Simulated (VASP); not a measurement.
# NiPt (P4/mmm) in VASP: single point with r2SCAN+D3(BJ)

Aim: the single point of NiPt with r2SCAN+D3(BJ).

Everything below comes from runs of VASP 6.6.1. Logs are shortened: lines on timing, memory, paths and dates and some standing lists are left out, and cuts for length are marked.

## Step 1: The cell of the first run

Symmetry: P4/mmm, No. 123, tetragonal system. The conventional cell has a = 2.728 Å, b = 2.728 Å, c = 3.708 Å, α = 90.00°, β = 90.00°, γ = 90.00°. Within 3.5 Å of Ni (site symmetry 4/mmm) lie 8 Pt at 2.68 Å and 4 Ni at 2.73 Å. Within 3.5 Å of Pt (site symmetry 4/mmm) lie 8 Ni at 2.68 Å and 4 Pt at 2.73 Å.

## Step 2: Single point, r2SCAN+D3(BJ)

File POSCAR:

```
NiPt
1.0
    3.8577900000      0.0000000000      0.0000000000
    0.0000000000      3.8577900000      0.0000000000
    0.0000000000      0.0000000000      3.7084500000
Ni Pt
2 2
Direct
    0.0000000000      0.5000000000      0.5000000000
    0.5000000000      0.0000000000      0.5000000000
    0.0000000000      0.0000000000      0.0000000000
    0.5000000000      0.5000000000      0.0000000000
```

File INCAR.step1:

```
SYSTEM = NiPt
PREC = Accurate
ENCUT = 660
ISMEAR = 1
SIGMA = 0.1
LREAL = .FALSE.
LASPH = .TRUE.
NELM = 120
NBANDS = 28
GGA = PE
ALGO = Normal
EDIFF = 1E-5
LWAVE = .TRUE.
LCHARG = .FALSE.
GGA_COMPAT = .FALSE.
```

File INCAR.step2:

```
SYSTEM = NiPt
PREC = Accurate
ENCUT = 660
EDIFF = 1E-6
ISMEAR = 1
SIGMA = 0.1
LREAL = .FALSE.
LASPH = .TRUE.
NELM = 120
ALGO = Normal
ISIF = 2
LWAVE = .FALSE.
LCHARG = .FALSE.
METAGGA = R2SCAN
LMIXTAU = .TRUE.
IVDW = 12
VDW_S6 = 1.0
VDW_S8 = 0.78981345
VDW_A1 = 0.49484001
VDW_A2 = 5.73083694
NBANDS = 28
ISTART = 1
GGA_COMPAT = .FALSE.
```

File KPOINTS:

```
regular mesh
0
G
  5 5 5
  0 0 0
```

Potentials or basis: VASP PAW PBE potentials, release 64 (Ni, Pt).

On the command line:

```bash
$ cat potpaw_PBE.64/Ni/POTCAR potpaw_PBE.64/Pt/POTCAR > POTCAR
$ cp INCAR.step1 INCAR
$ mpirun -np 1 vasp_std > vasp.out
$ cp INCAR.step2 INCAR
$ mpirun -np 1 vasp_std > vasp.out
```

OUTCAR:

```text
SYSTEM = NiPt
   PREC = Accurate
   ENCUT = 660
   EDIFF = 1E-6
   ISMEAR = 1
   LREAL = .FALSE.
   LASPH = .TRUE.
   NELM = 120
   ISIF = 2
   METAGGA = R2SCAN
   IVDW = 12
   ISTART = 1
 IVDW          = 12

 ion  position               nearest neighbor table
   1  0.000  0.500  0.500-   3 2.68   4 2.68   3 2.68   4 2.68   3 2.68   3 2.68   4 2.68   4 2.68
                             2 2.73   2 2.73   2 2.73   2 2.73
   2  0.500  0.000  0.500-   3 2.68   4 2.68   3 2.68   4 2.68   4 2.68   4 2.68   3 2.68   3 2.68
                             1 2.73   1 2.73   1 2.73   1 2.73
   3  0.000  0.000  0.000-   1 2.68   2 2.68   1 2.68   2 2.68   1 2.68   1 2.68   2 2.68   2 2.68
                             4 2.73   4 2.73   4 2.73   4 2.73
   4  0.500  0.500  0.000-   1 2.68   2 2.68   1 2.68   2 2.68   2 2.68   2 2.68   1 2.68   1 2.68
                             3 2.73   3 2.73   3 2.73   3 2.73

  LATTYP: Found a simple tetragonal cell.
 ALAT       =     3.8577900000
 C/A-ratio  =     0.9612887171

  Lattice vectors:

 A1 = (   3.8577900000,   0.0000000000,   0.0000000000)
 A2 = (   0.0000000000,   3.8577900000,   0.0000000000)
 A3 = (   0.0000000000,   0.0000000000,   3.7084500000)

Analysis of symmetry for initial positions (statically):
=====================================================================
 Subroutine PRICEL returns following result:

  LATTYP: Found a simple tetragonal cell.
 ALAT       =     2.7278694694
 C/A-ratio  =     1.3594675411

  Lattice vectors:

 A1 = (   1.9288950000,  -1.9288950000,   0.0000000000)
 A2 = (   1.9288950000,   1.9288950000,   0.0000000000)
 A3 = (   0.0000000000,   0.0000000000,   3.7084500000)

   2 primitive cells build up your supercell.

 Routine SETGRP: Setting up the symmetry group for a
 simple tetragonal supercell.

 Subroutine GETGRP returns: Found 16 space group operations
 (whereof 16 operations were pure point group operations)
 out of a pool of 16 trial point group operations.

The static configuration has the point symmetry D_4h.

Analysis of symmetry for dynamics (positions and initial velocities):
=====================================================================
 Subroutine PRICEL returns following result:

  LATTYP: Found a simple tetragonal cell.
 ALAT       =     2.7278694694
 C/A-ratio  =     1.3594675411

  Lattice vectors:

 A1 = (   1.9288950000,  -1.9288950000,   0.0000000000)
 A2 = (   1.9288950000,   1.9288950000,   0.0000000000)
 A3 = (   0.0000000000,   0.0000000000,   3.7084500000)

   2 primitive cells build up your supercell.

 Routine SETGRP: Setting up the symmetry group for a
 simple tetragonal supercell.

 Subroutine GETGRP returns: Found 16 space group operations
 (whereof 16 operations were pure point group operations)
 out of a pool of 16 trial point group operations.

The dynamic configuration has the point symmetry D_4h.

 Subroutine INISYM returns: Found 16 space group operations
 (whereof 16 operations are pure point group operations),
 and found     2 'primitive' translations

----------------------------------------------------------------------------------------

                                     Primitive cell

  volume of cell :      27.5956

  direct lattice vectors                    reciprocal lattice vectors
     1.928895000 -1.928895000  0.000000000     0.259215769 -0.259215769  0.000000000
     1.928895000  1.928895000  0.000000000     0.259215769  0.259215769  0.000000000
     0.000000000  0.000000000  3.708450000     0.000000000  0.000000000  0.269654438

  length of vectors
     2.727869469  2.727869469  3.708450000     0.366586456  0.366586456  0.269654438

  position of ions in fractional coordinates (direct lattice)
     0.500000000  0.500000000  0.500000000
     0.000000000  0.000000000  0.000000000

  ion indices of the primitive-cell ions
   primitive index   ion index
                 1           1
                 2           3

----------------------------------------------------------------------------------------

 KPOINTS: regular mesh

Automatic generation of k-mesh.
 Grid dimensions read from file:
 generate k-points for:    5    5    5

 Generating k-lattice:

  Cartesian coordinates                     Fractional coordinates (reciprocal lattice)
     0.051843154  0.000000000  0.000000000     0.200000000  0.000000000  0.000000000
     0.000000000  0.051843154  0.000000000     0.000000000  0.200000000  0.000000000
     0.000000000  0.000000000  0.053930888     0.000000000  0.000000000  0.200000000

  Length of vectors
     0.051843154  0.051843154  0.053930888

  Shift w.r.t. Gamma in fractional coordinates (k-lattice)
     0.000000000  0.000000000  0.000000000

 Subroutine IBZKPT returns following result:
 ===========================================

 Found     18 irreducible k-points:

 Following reciprocal coordinates:
            Coordinates               Weight
  0.000000  0.000000  0.000000      1.000000
  0.200000  0.000000  0.000000      4.000000
  0.400000  0.000000  0.000000      4.000000
  0.200000  0.200000  0.000000      4.000000
  0.400000  0.200000  0.000000      8.000000
  0.400000  0.400000  0.000000      4.000000
[... 10 lines left out ...]
  0.400000  0.200000  0.400000     16.000000
  0.400000  0.400000  0.400000      8.000000
   k-points           NKPTS =     18   k-points in BZ     NKDIM =     18   number of bands    NBANDS=     28
   number of dos      NEDOS =    301   number of ions     NIONS =      4
   total plane-waves  NPLWV =  32768
   dimension x,y,z NGX =    32 NGY =   32 NGZ =   32
   dimension x,y,z NGXF=    64 NGYF=   64 NGZF=   64
   ions per type =               2   2
   NGX,Y,Z   is equivalent  to a cutoff of  13.79, 13.79, 14.35 a.u.
   NGXF,Y,Z  is equivalent  to a cutoff of  27.58, 27.58, 28.69 a.u.
 SYSTEM =  NiPt
   PREC   = accura    normal or accurate (medium, high low for compatibility)
   ISTART =      1    job   : 0-new  1-cont  2-samecut
   ICHARG =      0    charge: 1-file 2-atom 10-const
   ISPIN  =      1    spin polarized calculation?
   LNONCOLLINEAR =      F non collinear calculations
   LSORBIT =      F    spin-orbit coupling
   LASPH  =      T    aspherical Exc in radial PAW
   ENCUT  =  660.0 eV  48.51 Ry    6.96 a.u.   8.08  8.08  7.77*2*pi/ulx,y,z
   NELM   =    120;   NELMIN=  2; NELMDL=  0     # of ELM steps
   EDIFF  = 0.1E-05   stopping-criterion for ELM
   LREAL  =      F    real-space projection
   EDIFFG = 0.1E-04   stopping-criterion for IOM
   NSW    =      0    number of steps for IOM
   IBRION =     -1    ionic relax: 0-MD 1-quasi-New 2-CG
   NFREE  =      0    steps in history (QN), initial steepest desc. (CG)
   ISIF   =      2    stress and relaxation
   ISYM   =      2    0-nonsym 1-usesym 2-fastsym
   POTIM  = 0.5000    time-step for ionic-motion
   TEBEG  =    0.0;   TEEND  =   0.0 temperature during run
   PSTRESS=    0.0 pullay stress
   NELECT =      40.0000    total number of electrons
   NUPDOWN=      -1.0000    fix difference up-down
   EMIN   =  10.00;   EMAX   =-10.00  energy-range for DOS
   EFERMI =   0.00;   METHOD = LEGACY
   ISMEAR =     1;   SIGMA  =   0.10  broadening in eV -4-tet -1-fermi 0-gaus
   EFERMI_NEDOS =   21; number of points for ismear=-14 and -15
   IALGO  =     38    algorithm
   IMIX   =      4    mixing-type and parameters
     AMIX     =   0.40;   BMIX     =  1.00
     AMIX_MAG =   1.60;   BMIX_MAG =  1.00
  volume/ion in A,a.u.               =      13.80        93.11
  Fermi-wavevector in a.u.,A,eV,Ry     =   1.470522  2.778884 29.421728  2.162436
  Thomas-Fermi vector in A             =   2.585769
   LORBIT       =      0    0 simple, 1 ext, 2 COOP (PROOUT), +10 PAW based schemes
   METAGGA = R2SCAN    functional components
   LHFCALC =     F    Hartree Fock is set to
   AEXX    =    0.0000 exact exchange contribution
   IVDW    =    12    specifies the selected vdW correction
   LEPSILON=     F    determine dielectric tensor
   LRPA    =     F    only Hartree local field effects (RPA)
 non-spin polarized calculation
 Methfessel and Paxton  Order N= 1 SIGMA  =   0.10
  energy-cutoff  :      660.00
  volume of cell :       55.19
 maximum number of plane-waves:      2140
   NGX = 17   NGY = 17   NGZ = 15

 number of electron      40.0000014 magnetization

 Free energy of the ion-electron system (eV)
  ---------------------------------------------------
  ext. energy  EPLUGINS =         0.00000000
  ---------------------------------------------------
  free energy    TOTEN  =      -126.97943665 eV

  energy without entropy =     -126.98435810  energy(sigma->0) =     -126.98107713

 E-fermi :   9.2891     XC(G=0): -14.0569

 val. band max:        9.2743710098   @ k =   0.4000   0.4000   0.2000
 cond. band min:       9.3026718936   @ k =   0.4000   0.2000   0.2000
 fundamental gap:      0.0283008838
 Fermi energy:         9.2891090594

 k-point     1 :       0.0000    0.0000    0.0000
  band No.  band energies     occupation
      1      -0.2403      2.00000
      2       2.6868      2.00000
      3       3.3753      2.00000
      4       3.4892      2.00000
      5       4.2363      2.00000
      6       4.2363      2.00000
[... 20 lines left out ...]
     27      19.6331      0.00000
     28      20.9512      0.00000

 k-point     2 :       0.2000    0.0000    0.0000
  band No.  band energies     occupation
      1       0.2930      2.00000
      2       3.0274      2.00000
      3       3.7115      2.00000
      4       3.7926      2.00000
      5       4.4338      2.00000
      6       4.4649      2.00000
[... 20 lines left out ...]
     27      20.5868      0.00000
     28      21.1307      0.00000

 k-point     3 :       0.4000    0.0000    0.0000
  band No.  band energies     occupation
      1       1.7394      2.00000
      2       3.2444      2.00000
      3       4.4878      2.00000
      4       4.5419      2.00000
      5       4.6946      2.00000
      6       4.9778      2.00000
[... 430 lines left out ...]
      3       3.8016      2.00000
      4       4.4772      2.00000
      5       5.1156      2.00000
      6       5.7725      2.00000
[... 20 lines left out ...]
     27      18.0321      0.00000
     28      20.0999      0.00000

 k-point    18 :       0.4000    0.4000    0.4000
  band No.  band energies     occupation
      1       3.0415      2.00000
      2       3.2121      2.00000
      3       3.3295      2.00000
      4       3.6090      2.00000
      5       5.7532      2.00000
      6       6.1586      2.00000
[... 20 lines left out ...]
     27      16.6003      0.00000
     28      17.6750      0.00000

------------------------ aborting loop because EDIFF is reached ----------------------------------------

 Edisp (eV)   -1.10336

 E8    (eV) :    -0.3906

  FORCE on cell =-STRESS in cart. coord.  units (eV):
  Direction    XX          YY          ZZ          XY          YZ          ZX
  --------------------------------------------------------------------------------------
  -------------------------------------------------------------------------------------
  Total      -5.12566    -5.12566    -5.83871     0.00000     0.00000     0.00000
  in kB    -148.79581  -148.79581  -169.49543     0.00000     0.00000     0.00000
  external pressure =     -155.70 kB  Pullay stress =        0.00 kB

 VOLUME and BASIS-vectors are now :
 -----------------------------------------------------------------------------
  energy-cutoff  :      660.00
  volume of cell :       55.19
      direct lattice vectors                 reciprocal lattice vectors
     3.857790000  0.000000000  0.000000000     0.259215769  0.000000000  0.000000000
     0.000000000  3.857790000  0.000000000     0.000000000  0.259215769  0.000000000
     0.000000000  0.000000000  3.708450000     0.000000000  0.000000000  0.269654438

 POSITION                                       TOTAL-FORCE (eV/Angst)
 -----------------------------------------------------------------------------------
      0.00000      1.92890      1.85423        -0.000000     -0.000000      0.000000
      1.92890      0.00000      1.85423        -0.000000     -0.000000     -0.000000
      0.00000      0.00000      0.00000        -0.000000     -0.000000     -0.000000
      1.92890      1.92890      0.00000         0.000000      0.000000     -0.000000
 -----------------------------------------------------------------------------------
    total drift:                                0.000000     -0.000000     -0.000000

  FREE ENERGIE OF THE ION-ELECTRON SYSTEM (eV)
  ---------------------------------------------------
  free  energy   TOTEN  =      -128.0827930449 eV

  energy  without entropy=     -128.0877144913  energy(sigma->0) =     -128.08443353
```

It took 2 min on 1 thread of Intel Xeon (Emerald Rapids), shared host; peak memory 0.21 GiB.

What came out:

```
Free energy                : -128.0828 eV
Pressure                   : -15.6 GPa
Band gap on the k mesh     : zero (bands 20 and 21 overlap by 0.50 eV)
Dispersion energy per atom : -0.276 eV
```

Caveat: three body term missing; the cell stands under tension; the PAW data sets were made with another functional, which shifts forces and pressure a little; spin-orbit coupling is left out, which moves the levels of the heavy elements. Spin polarisation is off, so any magnetic state and its effect on volume and gap are missing.

The gap in the log of VASP goes by the Fermi energy; the results here count the filled bands.